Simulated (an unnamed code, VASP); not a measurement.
# Al2O3 (amorphous Al2O3 at 2.87 g/cm^3): VASP beside the unnamed code, part 3 of 3

Aim: how closely do two programs agree when they are given the same cell, functional and k mesh? Of the first pair: The cell is taken from a series of runs on this material, whose earlier steps may have relaxed, scaled, displaced or heated it; both programs get it as it stands.

VASP 6.6.1 and the unnamed code.

So far. Step 6 (VASP: single point, PBE, start cell, pair 2): The run ends at a pressure of -0.85 GPa, with forces up to 1.4 eV/Å. Step 8 (VASP: single point, PBE, pair 3): The run ends at a pressure of -3.59 GPa, with forces up to 0.051 eV/Å.

**9. The unnamed code: single point, PBE, pair 3**

Level of this step: the unnamed code beside VASP: Kohn-Sham DFT, plane waves, PBE (unnamed code).

The same cell, functional, mesh and smearing now go to the unnamed code, which takes its cutoff from its data sets.

The cell is taken from a series of runs on this material, whose earlier steps may have relaxed, scaled, displaced or heated it; both programs get it as it stands.

The input, input.yaml:

```yaml
crystal:
  lattice:
    - [10.2057, 0.0, 0.0]
    - [0.0, 10.2057, 0.0]
    - [0.0, 0.0, 10.2057]
  atoms:
    - { symbol: Al, position: [0.78911, 0.44349, 0.42881] }
    - { symbol: Al, position: [0.45306, 0.73942, 0.55156] }
    - { symbol: Al, position: [0.15118, 0.77622, 0.05527] }
    - { symbol: Al, position: [0.90263, 0.96288, 0.95807] }
    - { symbol: Al, position: [0.68482, 0.14076, 0.48073] }
    - { symbol: Al, position: [0.66878, 0.8913, 0.38489] }
    - { symbol: Al, position: [0.9881, 0.80243, 0.72553] }
    - { symbol: Al, position: [0.37725, 0.02659, 0.45158] }
    - { symbol: Al, position: [0.73003, 0.6695, 0.62171] }
    - { symbol: Al, position: [0.0763, 0.29464, 0.08941] }
    - { symbol: Al, position: [0.1878, 0.3753, 0.66281] }
    - { symbol: Al, position: [0.51357, 0.30974, 0.13507] }
    - { symbol: Al, position: [0.16193, 0.04467, 0.2268] }
    - { symbol: Al, position: [0.98224, 0.51001, 0.83919] }
    - { symbol: Al, position: [0.18707, 0.78861, 0.45406] }
    - { symbol: Al, position: [0.84306, 0.19694, 0.25301] }
    - { symbol: Al, position: [0.81044, 0.45422, 0.0876] }
    - { symbol: Al, position: [0.42745, 0.42382, 0.85907] }
    - { symbol: Al, position: [0.3971, 0.86944, 0.85701] }
    - { symbol: Al, position: [0.48765, 0.12698, 0.71636] }
    - { symbol: Al, position: [0.60776, 0.01753, 0.11569] }
    - { symbol: Al, position: [0.67434, 0.87696, 0.85435] }
    - { symbol: Al, position: [0.98689, 0.23175, 0.83005] }
    - { symbol: Al, position: [0.85013, 0.73477, 0.14543] }
    - { symbol: Al, position: [0.54552, 0.74509, 0.11913] }
    - { symbol: Al, position: [0.50407, 0.52454, 0.34231] }
    - { symbol: Al, position: [0.2365, 0.66834, 0.76648] }
    - { symbol: Al, position: [0.33858, 0.16269, 0.97617] }
    - { symbol: Al, position: [0.93286, 0.94986, 0.36653] }
    - { symbol: Al, position: [0.64892, 0.57487, 0.9092] }
    - { symbol: Al, position: [0.2725, 0.30718, 0.34787] }
    - { symbol: Al, position: [0.06506, 0.53629, 0.26092] }
    - { symbol: Al, position: [0.20642, 0.05768, 0.72423] }
    - { symbol: Al, position: [0.70492, 0.35424, 0.70305] }
    - { symbol: Al, position: [0.34588, 0.55384, 0.07811] }
    - { symbol: Al, position: [0.02896, 0.58845, 0.53378] }
    - { symbol: O, position: [0.44824, 0.62493, 0.20312] }
    - { symbol: O, position: [0.67401, 0.51552, 0.32911] }
    - { symbol: O, position: [0.55081, 0.03473, 0.43839] }
    - { symbol: O, position: [0.46814, 0.58697, 0.9502] }
    - { symbol: O, position: [0.03741, 0.46875, 0.6718] }
    - { symbol: O, position: [0.70039, 0.68162, 0.0641] }
    - { symbol: O, position: [0.9007, 0.70694, 0.59938] }
    - { symbol: O, position: [0.20895, 0.89734, 0.16033] }
    - { symbol: O, position: [0.51616, 0.85557, 0.98554] }
    - { symbol: O, position: [0.84609, 0.28063, 0.7551] }
    - { symbol: O, position: [0.27876, 0.12502, 0.34083] }
    - { symbol: O, position: [0.19802, 0.1677, 0.08878] }
    - { symbol: O, position: [0.85285, 0.88536, 0.80749] }
    - { symbol: O, position: [0.58007, 0.8781, 0.22948] }
    - { symbol: O, position: [0.73306, 0.9695, 0.00099] }
    - { symbol: O, position: [0.11956, 0.65116, 0.37739] }
    - { symbol: O, position: [0.09272, 0.92432, 0.41316] }
    - { symbol: O, position: [0.82792, 0.82629, 0.2943] }
    - { symbol: O, position: [0.55169, 0.97531, 0.77281] }
    - { symbol: O, position: [0.34706, 0.08167, 0.61512] }
    - { symbol: O, position: [0.18189, 0.60862, 0.11486] }
    - { symbol: O, position: [0.95332, 0.48725, 0.40945] }
    - { symbol: O, position: [0.30494, 0.02366, 0.8695] }
    - { symbol: O, position: [0.14757, 0.3769, 0.2358] }
    - { symbol: O, position: [0.61505, 0.21689, 0.62586] }
    - { symbol: O, position: [0.13486, 0.21781, 0.73245] }
    - { symbol: O, position: [0.73845, 0.49168, 0.59269] }
    - { symbol: O, position: [0.28527, 0.48792, 0.76893] }
    - { symbol: O, position: [0.37214, 0.37806, 0.03338] }
    - { symbol: O, position: [0.35058, 0.8524, 0.45649] }
    - { symbol: O, position: [0.48149, 0.14147, 0.07928] }
    - { symbol: O, position: [0.79467, 0.00367, 0.46117] }
    - { symbol: O, position: [0.62815, 0.77452, 0.5178] }
    - { symbol: O, position: [0.6695, 0.70568, 0.78478] }
    - { symbol: O, position: [0.98054, 0.11185, 0.94968] }
    - { symbol: O, position: [0.97213, 0.8269, 0.05316] }
    - { symbol: O, position: [0.15734, 0.69952, 0.60712] }
    - { symbol: O, position: [0.41434, 0.24436, 0.82856] }
    - { symbol: O, position: [0.43786, 0.58573, 0.4849] }
    - { symbol: O, position: [0.23958, 0.35632, 0.50465] }
    - { symbol: O, position: [0.78614, 0.26737, 0.41026] }
    - { symbol: O, position: [0.0956, 0.93387, 0.70933] }
    - { symbol: O, position: [0.38903, 0.7606, 0.71346] }
    - { symbol: O, position: [0.43643, 0.36152, 0.29053] }
    - { symbol: O, position: [0.69434, 0.12596, 0.21861] }
    - { symbol: O, position: [0.9815, 0.08555, 0.25862] }
    - { symbol: O, position: [0.64788, 0.39917, 0.07989] }
    - { symbol: O, position: [0.26272, 0.76464, 0.91892] }
    - { symbol: O, position: [0.91916, 0.57542, 0.16393] }
    - { symbol: O, position: [0.05199, 0.6699, 0.83339] }
    - { symbol: O, position: [0.82413, 0.51281, 0.91731] }
    - { symbol: O, position: [0.5935, 0.43721, 0.80444] }
    - { symbol: O, position: [0.90618, 0.31565, 0.14434] }
    - { symbol: O, position: [0.05149, 0.37228, 0.9313] }
kpoints:
  mp_grid: { grid: [1, 1, 1] }
hamiltonian:
  xc: pbe
scf:
  occupations: { method: fermi_dirac, width: 0.025 }
output:
  forces: true
  stress: true
  populations: true
  dos:
    method: { smearing: { sigma: 0.08 } }
    de: 0.05
    projected: { site_lists: { Al: [Al], O: [O] } }
  eigenvalues: true
  write_density: true
  write_potential: true
  volumetric_format: npy
```

On the command line:

```console
dft run input.yaml --threads 4 --pin off --max-ram 8192MiB --backend cpu --events-out ev --progress --plain --runs-dir out
```

Numbers of over 12 decimals in the logs are rounded to 6 here.

Log:

```text
[...]
Crystal: 90 atoms, lattice volume = 1062.988 Å³
Basis set: ecut = 420 eV, 20719 PW (Γ), exchange–correlation on 144×144×144 points (8 copies of the dense FFT grid, shifted against one another)
Bands: 306, of which v1, the nominal top of the filled ones, is band 216 counted from 1 (215 counted from 0)
Symmetry: 1 space group operations
[...]
k-points: 1
[...]
--- Löwdin populations: 90 sites ---
  site symbol       q [e]
     0     Al      1.6590
     1     Al      1.6519
     2     Al      1.6566
     3     Al      1.6392
     4     Al      1.6018
     5     Al      1.6470
     6     Al      1.6743
     7     Al      1.6009
[...]
86      O      6.8252
    87      O      6.8498
    88      O      6.8346
    89      O      6.8345
  spilling = 0.008353 (of n_electrons = 432.000000)
[key lines of the parts left out:]
SCF converged after 9 iterations
Free energy (F): -50114.555635 eV
Fermi energy:    6.114047 eV
P = ⅓ Tr σ = -3.2670 GPa (-32.670 kbar)
```

Elapsed: 16 s, on 4 threads of Arm Neoverse V1, shared host; peak memory 1.2 GiB.

**10. Differences**

What differs besides the data sets and the points named for the pairs above, as far as they apply: the cutoff is 420 eV in the unnamed code and 600 eV in VASP (PREC = Accurate, projectors in real space). Total energies have different zeros and are not compared.

Compared:

```csv
quantity,unnamed code,VASP,difference
pressure (GPa),-3.27,-3.59,+0.32
gap on the k mesh (eV),3.448,3.439,+0.009
```

The largest component of a force difference here is 28 meV/Å. A gap on the mesh is an upper bound, since the band edges may lie between its points.

**11. What came out**

* r.m.s. force difference (single point, PBE, pair 1): 2.7 % of the r.m.s. force
* r.m.s. force difference (single point, PBE, start cell, pair 2): 2.7 % of the r.m.s. force
* difference in gap on the k mesh (single point, PBE, pair 3): 0.0093 eV
* r.m.s. force difference (single point, PBE, pair 3): 8.0 meV/Å

In words: The r.m.s. force difference is 2.7 % of the r.m.s. force (single point, PBE, pair 1), within the 3 % picked in this series as the mark of a large difference. 1 further pair of this series is not shown here. How closely two codes agree says nothing of how well the functional describes the real material.

[Lines on the potential files, build, host, timing and source positions are cut from VASP's logs without a mark.]

[Logs are printed without paths, hosts, clocks, repeated set-up lines and the standing remarks that a program may print on its own settings, such as how far it seeks lower states.]

[Hosts, paths, dates, database ids (printed as entryN), source tags and the programs' standing remarks are cut or masked in the printed files.]

[VASP runs that did not converge can be left out without a line of their own.]
